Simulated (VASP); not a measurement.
A convergence study with VASP on MgS (rock salt): a few settings are varied, all else stays as given below, so the limit is that of these other settings. The cell's lengths are 1 % over those of the tabulated start and one atom is moved, so it is off equilibrium.

```
CELL_PARAMETERS angstrom
      0.00000     2.62600     2.62600
      2.62600     0.00000     2.62600
      2.62600     2.62600     0.00000
ATOMIC_POSITIONS crystal
  Mg 0.00000 0.00000 0.00000
  S  0.48846 0.51154 0.51154
```

Computed with PBE GGA, VASP's PBE PAW potentials (set 64) (plane waves; VASP). The last row used: 550 eV cut-off, 8×8×8 Γ-centred mesh, Gaussian smearing of 0.050 eV, potentials Mg S.

| setting | E (eV/atom) | pressure (GPa) | largest force (eV/Å) | electronic steps |
|---|---|---|---|---|
| ALGO = Normal, EDIFF = 1E-2 | -4.2484 | -0.52 | 0.145 | 8 |
| ALGO = Normal, EDIFF = 1E-3 | -4.2483 | -0.91 | 0.146 | 9 |
| ALGO = Normal, EDIFF = 1E-4 | -4.2483 | -1.18 | 0.146 | 10 |
| ALGO = Normal, EDIFF = 1E-5 | -4.2483 | -1.09 | 0.146 | 11 |
| ALGO = Normal, EDIFF = 1E-6 | -4.2483 | -1.08 | 0.146 | 12 |
| ALGO = Normal, EDIFF = 1E-7 | -4.2483 | -1.08 | 0.146 | 12 |
| ALGO = Normal, EDIFF = 1E-8 | -4.2483 | -1.08 | 0.146 | 16 |
| ALGO = Normal, EDIFF = 1E-9 | -4.2483 | -1.08 | 0.146 | 18 |
| ALGO = Fast, EDIFF = 1E-2 | -4.2494 | 1.24 | 0.140 | 8 |
| ALGO = Fast, EDIFF = 1E-3 | -4.2483 | -1.24 | 0.145 | 10 |
| ALGO = Fast, EDIFF = 1E-4 | -4.2483 | -1.29 | 0.146 | 11 |
| ALGO = Fast, EDIFF = 1E-5 | -4.2483 | -1.09 | 0.146 | 13 |
| ALGO = Fast, EDIFF = 1E-6 | -4.2483 | -1.08 | 0.146 | 14 |
| ALGO = Fast, EDIFF = 1E-7 | -4.2483 | -1.08 | 0.146 | 15 |
| ALGO = Fast, EDIFF = 1E-8 | -4.2483 | -1.08 | 0.146 | 18 |
| ALGO = Fast, EDIFF = 1E-9 | -4.2483 | -1.08 | 0.146 | 21 |
| ALGO = All, EDIFF = 1E-2 | -4.2481 | -1.14 | 0.147 | 9 |
| ALGO = All, EDIFF = 1E-3 | -4.2483 | -1.08 | 0.146 | 10 |
| ALGO = All, EDIFF = 1E-4 | -4.2483 | -1.08 | 0.146 | 11 |
| ALGO = All, EDIFF = 1E-5 | -4.2483 | -1.08 | 0.146 | 12 |
| ALGO = All, EDIFF = 1E-6 | -4.2483 | -1.08 | 0.146 | 13 |
| ALGO = All, EDIFF = 1E-7 | -4.2483 | -1.08 | 0.146 | 14 |
| ALGO = All, EDIFF = 1E-8 | -4.2483 | -1.08 | 0.146 | 16 |
| ALGO = All, EDIFF = 1E-9 | -4.2483 | -1.08 | 0.146 | 17 |

Left out are rungs that failed or repeat a setting and relaxations that didn't move; long series are thinned to 24 rows.

The compound is MgS in the rock salt structure. The cell was not relaxed at this level, it is distorted from the ideal structure.
